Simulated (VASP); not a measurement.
**A VASP 6.6.1 relaxation on CsI**

INCAR

```
PREC = Accurate
EDIFFG = -5E-3
ISIF = 3
NELM = 56
IBRION = 2
ISMEAR = -1
SIGMA = 0.02
LCHARG = .FALSE.
ENCUT = 600
NBANDS = 15
LREAL = .FALSE.
LWAVE = .FALSE.
GGA = CA
NSW = 30
LASPH = .TRUE.
EDIFF = 1E-7
```

KPOINTS

```
KPOINTS created by Atomic Simulation Environment
0
Gamma
1 1 1
0 0 0
```

POSCAR

```
Cs I
 1.0000000000000000
    -0.0000000000000000    3.9209930516631659    3.9209930516631659
     3.9209930516631659   -0.0000000000000000    3.9209930516631659
     3.9209930516631659    3.9209930516631659    0.0000000000000000
 Cs  I
   1   1
Cartesian
  0.0000000000000000 -0.0000000000000000  0.0000000000000000
  3.9209930516631659  3.9209930516631659  3.9209930516631659
```

The recommended LDA PAW datasets give the neutral cell 16 valence electrons.

Command

```
mpirun -np 1 vasp_std
```

OSZICAR

```
N       E                     dE             d eps       ncg     rms          rms(c)
DAV:   1     0.970641177322E+02    0.97064E+02   -0.69428E+03    30   0.996E+02
DAV:   2     0.446185196171E+01   -0.92602E+02   -0.85708E+02    52   0.156E+02
DAV:   3    -0.422629700998E+01   -0.86881E+01   -0.85532E+01    30   0.493E+01
DAV:   4    -0.437861803286E+01   -0.15232E+00   -0.15225E+00    30   0.746E+00
DAV:   5    -0.438076805564E+01   -0.21500E-02   -0.21500E-02    30   0.996E-01    0.236E+00
DAV:   6    -0.389457048830E+01    0.48620E+00   -0.59979E-01    30   0.248E+00    0.186E+00
DAV:   7    -0.374766890261E+01    0.14690E+00   -0.55731E-01    30   0.240E+00    0.122E+00
DAV:   8    -0.375972932124E+01   -0.12060E-01   -0.15858E-02    30   0.706E-01    0.174E-01
DAV:   9    -0.376195865583E+01   -0.22293E-02   -0.22773E-03    30   0.191E-01    0.100E-01
DAV:  10    -0.376248462897E+01   -0.52597E-03   -0.33397E-04    30   0.920E-02    0.909E-03
...
DAV:   2    -0.439257501490E+01    0.29389E-01   -0.48100E-02    30   0.915E-01    0.346E-01
DAV:   3    -0.438479126582E+01    0.77837E-02   -0.24752E-02    30   0.623E-01    0.207E-01
DAV:   4    -0.438484548115E+01   -0.54215E-04   -0.24077E-04    38   0.905E-02    0.138E-01
DAV:   5    -0.438492956590E+01   -0.84085E-04   -0.14376E-04    30   0.554E-02    0.125E-02
DAV:   6    -0.438495187553E+01   -0.22310E-04   -0.38864E-06    38   0.116E-02    0.498E-03
DAV:   7    -0.438496305597E+01   -0.11180E-04   -0.20496E-06    30   0.746E-03    0.207E-03
DAV:   8    -0.438496347842E+01   -0.42245E-06   -0.68910E-08    22   0.135E-03    0.484E-04
DAV:   9    -0.438496362338E+01   -0.14496E-06   -0.32909E-08    22   0.907E-04    0.399E-04
DAV:  10    -0.438496362784E+01   -0.44583E-08   -0.44937E-09    22   0.355E-04
   6 F= -.43849636E+01 E0= -.43849636E+01  d E =-.622458E+00
```

It converged. Results: relaxed cell vector lengths 6.459, 6.459, 6.459 Å; relaxed cell volume 190.52 Å³.

```tsv
ionic step	ΔE (meV/atom)	volume (Å³)	largest force (eV/Å)	pressure (GPa)	electronic steps
1	0.0	120.56	0.000	4.42	13
2	-250.1	151.95	0.000	1.26	12
3	-299.8	171.73	0.000	0.43	12
4	-297.3	216.32	0.000	-0.31	14
5	-310.9	194.31	0.000	-0.06	11
6	-311.2	190.52	0.000	0.00	10
```

Why shouldn't this run be trusted?

One k point for a small cell. On sound settings the LDA relaxation ends at 104.17 Å³.

Cost: the VASP run behind this (2 atoms in its input) took 41 s on one MPI rank of Intel Xeon Platinum 8488C. The host was shared, so the time is rough.
